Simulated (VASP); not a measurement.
# Lu7Pt2Se2 (P1) in VASP: single point with PBE

Aim: the single point of Lu7Pt2Se2 with PBE.

Everything below comes from runs of VASP 6.6.1. Logs are shortened: lines on timing, memory, paths and dates and some standing lists are left out, and cuts for length are marked.

## 1. The cell of the first run

The typed cell holds 11 atoms: a = 9.008 Å, b = 3.823 Å, c = 9.008 Å, α = 77.75°, β = 67.84°, γ = 102.25°.

## 2. Single point, PBE

File INCAR:

```
ALGO = Normal
EDIFF = 1E-6
ENCUT = 520
GGA = PE
GGA_COMPAT = False
ISIF = 2
ISMEAR = -1
LASPH = True
LCHARG = False
LREAL = False
LWAVE = False
NBANDS = 114
NELM = 120
PREC = Accurate
SIGMA = 0.1
```

File KPOINTS:

```
k-points
0
Gamma
  2 4 2
```

File POSCAR:

```
Lu7Pt2Se2
1.0
   -1.9113960000      7.4751180000      4.6495820000
    3.8227920000      0.0000000000      0.0000000000
    1.9113960000      7.4751180000     -4.6495820000
Lu Se Pt
7 2 2
Direct
    0.0028659959      0.0139812910      0.9951169122
    0.8992436941      0.2323273106      0.3906525992
    0.6180974977      0.2458248721      0.0929021146
    0.3079420820      0.6331515178      0.0466557986
    0.9466260504      0.6118019632      0.6862882394
    0.2842420109      0.4399402936      0.4557202212
    0.5458515265      0.4126329405      0.7115064176
    0.2602523254      0.7521731384      0.7399072707
    0.6673929527      0.6787856556      0.3342100989
    0.6995114216      0.9497989980      0.8309499036
    0.1681241187      0.9373356294      0.3066542059
```

Potentials or basis: VASP PAW PBE potentials, release 64 (Lu, Se, Pt).

Launch:

```bash
cat potpaw_PBE.64/Lu/POTCAR potpaw_PBE.64/Se/POTCAR potpaw_PBE.64/Pt/POTCAR > POTCAR
mpirun -np 1 vasp_std > vasp.out
```

OUTCAR:

```text
EDIFF = 1E-6
   ENCUT = 520
   GGA = PE
   ISIF = 2
   ISMEAR = -1
   LASPH = True
   LREAL = False
   NELM = 120
   PREC = Accurate

 ion  position               nearest neighbor table
   1  0.003  0.014  0.995-   8 3.01   8 3.10   9 3.14   4 3.47   5 3.47   4 3.50  10 3.55   3 3.59
                             5 3.59  11 3.63   2 3.65   3 3.70   2 3.78
   2  0.899  0.232  0.391-  11 2.80   9 2.91  11 2.95   9 3.08   5 3.39   5 3.41  10 3.48   4 3.53
                             7 3.65   1 3.65   6 3.68   7 3.71   1 3.78
   3  0.618  0.246  0.093-  10 2.75  10 2.92   9 2.96   9 3.10   4 3.46   5 3.47   4 3.54  11 3.56
                             1 3.59   7 3.68   6 3.69   1 3.70
   4  0.308  0.633  0.047-  11 2.80  11 2.82   8 2.91  10 3.12   7 3.34   7 3.37   3 3.46   1 3.47
                             1 3.50   6 3.51   2 3.53   3 3.54
   5  0.947  0.612  0.686-  10 2.66  10 2.84   8 3.00  11 3.04   6 3.26   2 3.39   2 3.41   7 3.44
                             6 3.46   3 3.47   1 3.47   1 3.59
   6  0.284  0.440  0.456-  11 2.71  11 2.81   8 3.00   9 3.06   8 3.16   5 3.26   5 3.46   4 3.51
                             2 3.68   3 3.69
   7  0.546  0.413  0.712-  10 2.75  10 2.85   9 3.01   8 3.07   8 3.09   4 3.34   4 3.37   5 3.44
                             2 3.65   3 3.68   2 3.71
   8  0.260  0.752  0.740-   4 2.91   5 3.00   6 3.00   1 3.01   7 3.07   7 3.09   1 3.10   6 3.16

   9  0.667  0.679  0.334-   2 2.91   3 2.96   7 3.01   6 3.06   2 3.08   3 3.10   1 3.14
  10  0.700  0.950  0.831-   5 2.66   7 2.75   3 2.75   5 2.84   7 2.85   3 2.92   4 3.12   2 3.48
                             1 3.55
  11  0.168  0.937  0.307-   6 2.71   2 2.80   4 2.80   6 2.81   4 2.82   2 2.95   5 3.04   3 3.56
                             1 3.63

  LATTYP: Found a body centered orthorhombic cell.
 ALAT       =     3.8227920000
 B/A-ratio  =     2.4325581931
 C/A-ratio  =     3.9108159691

  Lattice vectors:

 A1 = (   1.9113960000,  -7.4751180000,  -4.6495820000)
 A2 = (  -1.9113960000,  -7.4751180000,   4.6495820000)
 A3 = (  -1.9113960000,   7.4751180000,  -4.6495820000)

Analysis of symmetry for initial positions (statically):
=====================================================================
 Subroutine PRICEL returns:
 Original cell was already a primitive cell.

 Routine SETGRP: Setting up the symmetry group for a
 body centered orthorhombic supercell.

 Subroutine GETGRP returns: Found  1 space group operations
 (whereof  1 operations were pure point group operations)
 out of a pool of  8 trial point group operations.

The static configuration has the point symmetry C_1 .

Analysis of symmetry for dynamics (positions and initial velocities):
=====================================================================
 Subroutine PRICEL returns:
 Original cell was already a primitive cell.

 Routine SETGRP: Setting up the symmetry group for a
 body centered orthorhombic supercell.

 Subroutine GETGRP returns: Found  1 space group operations
 (whereof  1 operations were pure point group operations)
 out of a pool of  8 trial point group operations.

The dynamic configuration has the point symmetry C_1 .

 Subroutine INISYM returns: Found  1 space group operations
 (whereof  1 operations are pure point group operations),
 and found     1 'primitive' translations

----------------------------------------------------------------------------------------

                                     Primitive cell

  volume of cell :     265.7312

  direct lattice vectors                    reciprocal lattice vectors
    -1.911396000  7.475118000  4.649582000     0.000000000  0.066888576  0.107536548
     3.822792000  0.000000000  0.000000000     0.261588912  0.000000000  0.107536548
     1.911396000  7.475118000 -4.649582000     0.000000000  0.066888576 -0.107536548

  length of vectors
     9.008298205  3.822792000  9.008298205     0.126641979  0.282830105  0.126641979

  position of ions in fractional coordinates (direct lattice)
     0.002865996  0.013981291  0.995116912
     0.899243694  0.232327311  0.390652599
[... 58 lines left out ...]
|        whereas your k-lattice is base-centered monoclinic.                  |
|                                                                             |
|     Results are often still useful ...                                      |
|                                                                             |
 -----------------------------------------------------------------------------

 WARNING: IBZKPT: internal override: KBLOWUP is changed to .FALSE.
      ... skipping the blow-up phase ...

 Subroutine IBZKPT returns following result:
 ===========================================

 Found     12 irreducible k-points:

 Following reciprocal coordinates:
            Coordinates               Weight
  0.000000  0.000000  0.000000      1.000000
  0.500000  0.000000  0.000000      1.000000
  0.000000  0.250000  0.000000      2.000000
  0.500000  0.250000  0.000000      2.000000
  0.000000  0.500000  0.000000      1.000000
  0.500000  0.500000  0.000000      1.000000
  0.000000  0.000000  0.500000      1.000000
  0.500000  0.000000  0.500000      1.000000
  0.000000  0.250000  0.500000      2.000000
  0.500000  0.250000  0.500000      2.000000
  0.000000  0.500000  0.500000      1.000000
  0.500000  0.500000  0.500000      1.000000
   k-points           NKPTS =     12   k-points in BZ     NKDIM =     12   number of bands    NBANDS=    114
   number of dos      NEDOS =    301   number of ions     NIONS =     11
   total plane-waves  NPLWV = 137200
   dimension x,y,z NGX =    70 NGY =   28 NGZ =   70
   dimension x,y,z NGXF=   140 NGYF=   56 NGZF=  140
   ions per type =               7   2   2
   NGX,Y,Z   is equivalent  to a cutoff of  12.92, 12.18, 12.92 a.u.
   NGXF,Y,Z  is equivalent  to a cutoff of  25.84, 24.35, 25.84 a.u.
 SYSTEM =  unknown system
   PREC   = accura    normal or accurate (medium, high low for compatibility)
   ISTART =      0    job   : 0-new  1-cont  2-samecut
   ICHARG =      2    charge: 1-file 2-atom 10-const
   ISPIN  =      1    spin polarized calculation?
   LNONCOLLINEAR =      F non collinear calculations
   LSORBIT =      F    spin-orbit coupling
   LASPH  =      T    aspherical Exc in radial PAW
   ENCUT  =  520.0 eV  38.22 Ry    6.18 a.u.  16.75  7.11 16.75*2*pi/ulx,y,z
   NELM   =    120;   NELMIN=  2; NELMDL= -5     # of ELM steps
   EDIFF  = 0.1E-05   stopping-criterion for ELM
   LREAL  =      F    real-space projection
   EDIFFG = 0.1E-04   stopping-criterion for IOM
   NSW    =      0    number of steps for IOM
   IBRION =     -1    ionic relax: 0-MD 1-quasi-New 2-CG
   NFREE  =      0    steps in history (QN), initial steepest desc. (CG)
   ISIF   =      2    stress and relaxation
   ISYM   =      2    0-nonsym 1-usesym 2-fastsym
   POTIM  = 0.5000    time-step for ionic-motion
   TEBEG  =    0.0;   TEEND  =   0.0 temperature during run
   PSTRESS=    0.0 pullay stress
   NELECT =     207.0000    total number of electrons
   NUPDOWN=      -1.0000    fix difference up-down
   EMIN   =  10.00;   EMAX   =-10.00  energy-range for DOS
   EFERMI =   0.00;   METHOD = LEGACY
   ISMEAR =    -1;   SIGMA  =   0.10  broadening in eV -4-tet -1-fermi 0-gaus
   EFERMI_NEDOS =   21; number of points for ismear=-14 and -15
   IALGO  =     38    algorithm
   IMIX   =      4    mixing-type and parameters
     AMIX     =   0.40;   BMIX     =  1.00
     AMIX_MAG =   1.60;   BMIX_MAG =  1.00
  volume/ion in A,a.u.               =      24.16       163.02
  Fermi-wavevector in a.u.,A,eV,Ry     =   1.506321  2.846533 30.871641  2.269002
  Thomas-Fermi vector in A             =   2.617053
   LORBIT       =      0    0 simple, 1 ext, 2 COOP (PROOUT), +10 PAW based schemes
   GGA     = PE    functional components
   LHFCALC =     F    Hartree Fock is set to
   AEXX    =    0.0000 exact exchange contribution
   IVDW    =     0    specifies the selected vdW correction
   LEPSILON=     F    determine dielectric tensor
   LRPA    =     F    only Hartree local field effects (RPA)
 non-spin polarized calculation
  energy-cutoff  :      520.00
  volume of cell :      265.73
 maximum number of plane-waves:      7180
 NGX is ok and might be reduce to    70
   NGX = 33   NGY = 15   NGZ = 33

 number of electron     207.0000021 magnetization

 Free energy of the ion-electron system (eV)
  ---------------------------------------------------
  ext. energy  EPLUGINS =         0.00000000
  ---------------------------------------------------
  free energy    TOTEN  =       -62.79083116 eV

  energy without entropy =      -62.52745987  energy(sigma->0) =      -62.65914552

 E-fermi :   4.2690     XC(G=0): -11.0491

 val. band max:        4.2584357874   @ k =   0.5000   0.5000   0.0000
 cond. band min:       4.2715581318   @ k =   0.0000   0.5000   0.5000
 fundamental gap:      0.0131223444
 Fermi energy:         4.2690144425

 k-point     1 :       0.0000    0.0000    0.0000
  band No.  band energies     occupation
      1     -52.4595      2.00000
      2     -52.3460      2.00000
      3     -52.3398      2.00000
      4     -52.2523      2.00000
      5     -52.2478      2.00000
      6     -51.9004      2.00000
[... 1393 lines left out ...]
    113       6.1853      0.00000
    114       6.3427      0.00000

------------------------ aborting loop because EDIFF is reached ----------------------------------------

  FORCE on cell =-STRESS in cart. coord.  units (eV):
  Direction    XX          YY          ZZ          XY          YZ          ZX
  --------------------------------------------------------------------------------------
  -------------------------------------------------------------------------------------
  Total        2.2360997     -0.5046562      0.5411926     -0.5509365     -0.0835358      0.1816071
  in kB       13.4821486     -3.0427311      3.2630203     -3.3217698     -0.5036634      1.0949664
  external PRESSURE =       4.5674793 kB  Pullay stress =       0.0000000 kB

 VOLUME and BASIS-vectors are now :
 -----------------------------------------------------------------------------
  energy-cutoff  :      520.00
  volume of cell :      265.73
      direct lattice vectors                 reciprocal lattice vectors
    -1.911396000  7.475118000  4.649582000     0.000000000  0.066888576  0.107536548
     3.822792000  0.000000000  0.000000000     0.261588912  0.000000000  0.107536548
     1.911396000  7.475118000 -4.649582000     0.000000000  0.066888576 -0.107536548

 POSITION                                       TOTAL-FORCE (eV/Angst)
 -----------------------------------------------------------------------------------
      1.95003      7.46004     -4.61355        -0.251580     -0.007211     -0.159126
     -0.08398      9.64213      2.36474         0.443766     -0.649920      0.272606
     -0.06412      5.31481      2.44194         0.523847      0.602467     -0.235569
      1.92099      2.65066      1.21487         0.023610      0.136616     -0.261769
      1.84118     12.20623      1.21046         0.746360      0.553309      0.171409
      2.00956      5.53131     -0.79730        -0.512220      0.789177      0.364714
      1.89404      9.39890     -0.77023         0.227641     -0.619205      0.126852
      3.79221      7.47631     -2.23019         0.142914     -0.122014      0.231555
      1.95801      7.48710      1.54916        -0.235414     -0.115342     -0.280996
      3.88211     11.44038     -0.61113        -1.044008     -0.438312     -0.307135
      3.84802      3.54902     -0.64411        -0.064916     -0.129566      0.077460
 -----------------------------------------------------------------------------------
    total drift:                               -0.000035     -0.001563      0.001537

  FREE ENERGIE OF THE ION-ELECTRON SYSTEM (eV)
  ---------------------------------------------------
  free  energy   TOTEN  =       -62.7908311598 eV

  energy  without entropy=      -62.5274598716  energy(sigma->0) =      -62.65914552
```

It took 16 min on 1 thread of Intel Xeon 8259CL, shared host; peak memory 0.5 GiB.

What came out:

| Property | Result |
| --- | --- |
| Free energy | -62.7908 eV |
| Pressure | 0.5 GPa |
| Largest force | 1.173 eV/Å |
| Band gap on the k mesh | zero (an odd number of electrons rules out a gap without spin polarisation) |

Forces in eV/Å, atoms in the order of the input:
```
Lu  -0.252 -0.007 -0.159
Lu   0.444 -0.650  0.273
Lu   0.524  0.602 -0.236
Lu   0.024  0.137 -0.262
Lu   0.746  0.553  0.171
Lu  -0.512  0.789  0.365
Lu   0.228 -0.619  0.127
Se   0.143 -0.122  0.232
Se  -0.235 -0.115 -0.281
Pt  -1.044 -0.438 -0.307
Pt  -0.065 -0.130  0.077
```

Levels at points of the mesh, in eV from the Fermi level:
```
           k point  band 101  band 102  band 103  band 104  band 105  band 106
(0.00, 0.00, 0.00)     -0.69     -0.64      0.45      0.49      0.77      1.06
(0.50, 0.00, 0.00)     -1.21     -0.64      0.38      0.62      1.01      1.21
(0.00, 0.50, 0.00)     -0.77     -0.54     -0.32     -0.23     -0.17     -0.05
(0.50, 0.50, 0.00)     -0.73     -0.57     -0.52     -0.32     -0.22     -0.09
(0.00, 0.00, 0.50)     -1.16     -0.68      0.32      0.79      1.00      1.19
(0.50, 0.00, 0.50)     -1.17     -0.54      0.58      0.64      1.15      1.25
(0.00, 0.50, 0.50)     -0.76     -0.53     -0.52     -0.34     -0.23     -0.04
(0.50, 0.50, 0.50)     -0.78     -0.55     -0.28     -0.22     -0.06      0.02
```

Caveat: the k points lie up to 0.44 Å⁻¹ apart, too coarse for converged energies and pressures of a metal; spin-orbit coupling is left out, which moves the levels of the heavy elements; forces of over 1 eV/Å act on the atoms, so gaps and moduli don't describe the material at rest.
